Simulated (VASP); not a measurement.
Bulk C (diamond) strained as in a (110) film, with no vacuum or surfaces: strain along the in-plane [001] axis, the other in-plane axis held fixed, normal axis and ions relaxed with LDA. Gaps from LDA in VASP (PAW), over mesh and path in the film cell's folded zone.

```tsv
strain (%)	gap (eV)
-1	3.909
+1	3.998
```

Problem. Take the line through the two rows and predict the gap at -2 %.

Solution. The slope is 0.045 eV per cent, which gives 3.954 + (0.045)(-2) = 3.86 eV. The run gave 3.64 eV, -0.22 eV from the line, so the dependence isn't linear over this range. The two rows lie on either side of zero strain, where diamond's conduction valleys are degenerate. Strain along [001] splits them, and which ones lie lowest changes with its sign, so a line through both rows doesn't follow one band edge.

Runs of the series that failed, ran out of time, didn't relax or are held back are left out.

The compound is C in the diamond structure.
